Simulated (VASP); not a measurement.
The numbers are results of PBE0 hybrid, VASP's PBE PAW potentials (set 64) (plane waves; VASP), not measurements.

Input for VASP

**INCAR**
```
# general
SYSTEM  =EuS
PREC    =Accurate
ENCUT   =520
LREAL   =.FALSE.
LASPH   =.TRUE.
ISYM    =3

# electronic loop
EDIFF   =1E-6
NELM    =60
ALGO    =Normal
LMAXMIX =6

# smearing
ISMEAR  =0
SIGMA   =0.05

# functional
GGA     =PE
LHFCALC =.TRUE.
AEXX    =0.25
HFRCUT  =-1
PRECFOCK=Fast

# ions
ISIF    =2

# output
LWAVE   =.FALSE.
LCHARG  =.FALSE.
```

**POSCAR**
```
EuS
1
    0.0000000000     2.9670992573     2.9670992573
    2.9670992573     0.0000000000     2.9670992573
    2.9670992573     2.9670992573     0.0000000000
Eu S
1 1
Direct
  0.0000000000   0.0000000000   0.0000000000
  0.5000000000   0.5000000000   0.5000000000
```

**KPOINTS**
```
Regular mesh
0
G
  6 6 6
0 0 0
```

POTCAR, in this order: Eu_2 S (PBE.64 set). Program: vasp_std. Read from the step before: WAVECAR.

The resulting files:

### OUTCAR
```
 ion  position               nearest neighbor table
   1  0.000  0.000  0.000-   2 2.97   2 2.97   2 2.97   2 2.97   2 2.97   2 2.97
   2  0.500  0.500  0.500-   1 2.97   1 2.97   1 2.97   1 2.97   1 2.97   1 2.97
  LATTYP: Found a face centered cubic cell.
 ALAT       =     5.9341985146
 Subroutine PRICEL returns:
 Original cell was already a primitive cell.
 Subroutine GETGRP returns: Found 48 space group operations
The static configuration has the point symmetry O_h .
The dynamic configuration has the point symmetry O_h .
 Subroutine INISYM returns: Found 48 space group operations
 Subroutine IBZKPT returns following result:
 Found     16 irreducible k-points:

 Following reciprocal coordinates:
            Coordinates               Weight
  0.000000  0.000000  0.000000      1.000000
  0.166667  0.000000  0.000000      8.000000
  0.333333  0.000000  0.000000      8.000000
  0.500000  0.000000  0.000000      4.000000
  0.166667  0.166667  0.000000      6.000000
  0.333333  0.166667  0.000000     24.000000
  0.500000  0.166667  0.000000     24.000000
 -0.333333  0.166667  0.000000     24.000000
 -0.166667  0.166667  0.000000     12.000000
  0.333333  0.333333  0.000000      6.000000
  0.500000  0.333333  0.000000     24.000000
 -0.333333  0.333333  0.000000     12.000000
  0.500000  0.500000  0.000000      3.000000
  0.500000  0.333333  0.166667     24.000000
 -0.333333  0.333333  0.166667     24.000000
 -0.333333  0.500000  0.166667     12.000000
 Subroutine IBZKPT_HF returns following result:
   k-points           NKPTS =     16   k-points in BZ     NKDIM =    216   number of bands    NBANDS=     11
   number of dos      NEDOS =    301   number of ions     NIONS =      2
   total plane-waves  NPLWV =  32768
   dimension x,y,z NGX =    32 NGY =   32 NGZ =   32
   dimension x,y,z NGXF=    64 NGYF=   64 NGZF=   64
   ions per type =               1   1
   PREC   = accura    normal or accurate (medium, high low for compatibility)
   ISTART =      1    job   : 0-new  1-cont  2-samecut
   ICHARG =      0    charge: 1-file 2-atom 10-const
   ISPIN  =      1    spin polarized calculation?
   LNONCOLLINEAR =      F non collinear calculations
   LSORBIT =      F    spin-orbit coupling
   INIWAV =      1    electr: 0-lowe 1-rand  2-diag
   ENCUT  =  520.0 eV  38.22 Ry    6.18 a.u.   7.80  7.80  7.80*2*pi/ulx,y,z
   NELM   =     60;   NELMIN=  2; NELMDL=  0     # of ELM steps
   EDIFF  = 0.1E-05   stopping-criterion for ELM
   LREAL  =      F    real-space projection
   NLSPLINE    = F    spline interpolate recip. space projectors
   LMAXMIX     =    6 max onsite mixed and CHGCAR
   VOSKOWN=      0    Vosko Wilk Nusair interpolation
   EDIFFG = 0.1E-04   stopping-criterion for IOM
   NSW    =      0    number of steps for IOM
   NBLOCK =      1;   KBLOCK =      1    inner block; outer block
   IBRION =     -1    ionic relax: 0-MD 1-quasi-New 2-CG
   NFREE  =      0    steps in history (QN), initial steepest desc. (CG)
   ISIF   =      2    stress and relaxation
   ISYM   =      3    0-nonsym 1-usesym 2-fastsym
   TEIN   =    0.0    initial temperature
   TEBEG  =    0.0;   TEEND  =   0.0 temperature during run
   SMASS  =  -3.00    Nose mass-parameter (am)
   PSTRESS=    0.0 pullay stress
   NELECT =      14.0000    total number of electrons
   EFERMI =   0.00;   METHOD = LEGACY
   ISMEAR =     0;   SIGMA  =   0.05  broadening in eV -4-tet -1-fermi 0-gaus
   IALGO  =     38    algorithm
   LDIAG  =      T    sub-space diagonalisation (order eigenvalues)
   IMIX   =      1    mixing-type and parameters
     AMIX     =   0.40;   BMIX     =  1.00
     AMIX_MAG =   1.60;   BMIX_MAG =  1.00
     AMIN     =   0.10
   GGA     = PE    functional components
   VOSKOWN =     0    Vosko Wilk Nusair interpolation
...
```

### OSZICAR
```
       N       E                     dE             d eps       ncg     rms          rms(c)
DAV:   1    -0.126430934326E+02   -0.12643E+02   -0.22628E-01   500   0.414E+00    0.967E-01
DAV:   2    -0.126469558297E+02   -0.38624E-02   -0.65406E-03   534   0.679E-01    0.696E-01
DAV:   3    -0.126468372169E+02    0.11861E-03   -0.21169E-04   573   0.139E-01    0.410E-01
DAV:   4    -0.126467615498E+02    0.75667E-04   -0.73455E-05   567   0.747E-02    0.239E-01
DAV:   5    -0.126467435727E+02    0.17977E-04   -0.26060E-05   589   0.419E-02    0.138E-01
DAV:   6    -0.126467382633E+02    0.53094E-05   -0.49181E-06   565   0.206E-02    0.752E-02
DAV:   7    -0.126467364457E+02    0.18176E-05   -0.94758E-07   266   0.118E-02    0.405E-02
DAV:   8    -0.126467360098E+02    0.43599E-06   -0.14473E-06   389   0.132E-02
   1 F= -.12646736E+02 E0= -.12646736E+02  d E =-.473098E-12
```

File OUTCAR:
```
------------------------ aborting loop because EDIFF is reached ----------------------------------------
  FORCE on cell =-STRESS in cart. coord.  units (eV):
  Direction    XX          YY          ZZ          XY          YZ          ZX
  --------------------------------------------------------------------------------------
  Total       -0.9176473     -0.9176473     -0.9176473      0.0000000     -0.0000000     -0.0000000
  in kB      -28.1423358    -28.1423358    -28.1423358      0.0000000     -0.0000000     -0.0000000
  external PRESSURE =     -28.1423358 kB  Pullay stress =       0.0000000 kB
  volume of cell :       52.24
      direct lattice vectors                 reciprocal lattice vectors
     0.000000000  2.967099257  2.967099257    -0.168514754  0.168514754  0.168514754
     2.967099257  0.000000000  2.967099257     0.168514754 -0.168514754  0.168514754
     2.967099257  2.967099257  0.000000000     0.168514754  0.168514754 -0.168514754
  FREE ENERGIE OF THE ION-ELECTRON SYSTEM (eV)
  ---------------------------------------------------
  free  energy   TOTEN  =       -12.6467360098 eV

  energy  without entropy=      -12.6467360098  energy(sigma->0) =      -12.64673601

  exchange ACFDT corr.  =         0.00000000  see jH, gK, PRB 81, 115126
```
(Selected blocks of OUTCAR.)

The 4f electrons are frozen in the core of the lanthanide potential, so 4f levels, which can set the real gap, and their magnetism are missing.

The compound is EuS in the rock salt structure. This cell is one point of a volume scan, at 1.03 of the reference volume. The cell's shape comes from a PBE relaxation.
